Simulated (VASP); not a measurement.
Data:

```
CELL_PARAMETERS angstrom
      1.94938    -3.37642     0.00000
      1.94938     3.37642     0.00000
      0.00000     0.00000     5.27496
ATOMIC_POSITIONS crystal
  Mn 0.00000 0.00000 0.50000
  Mn 0.00000 0.00000 0.00000
  Sb 0.33333 0.66667 0.25000
  Sb 0.66667 0.33333 0.75000
```

Level of theory: LDA (Ceperley-Alder, Perdew-Zunger) with spin-orbit coupling, VASP's LDA PAW potentials (set 64) (plane waves; VASP). Numerical set-up: 400 eV cut-off, 8×8×5 Γ-centred mesh, Gaussian smearing of 0.050 eV, potentials Mn_pv Sb. Starting moments (MAGMOM): 0 0 2.1 0 0 2.1 0 0 -0.1 0 0 -0.1.

### Question
Estimate the energy per atom (σ→0), band gap (over mesh and band path) with the smallest direct gap where there is one.

### Answer

```json
{
  "band gap (over mesh and band path)": "none (metal, semimetal or under 0.01 eV)",
  "energy per atom (σ→0)": "-7.405 eV/atom"
}
```

The absolute energy has meaning only against runs of the same code, potentials and settings.

The compound is MnSb in the NiAs type structure. It was relaxed first, which changed the volume by -19 %.
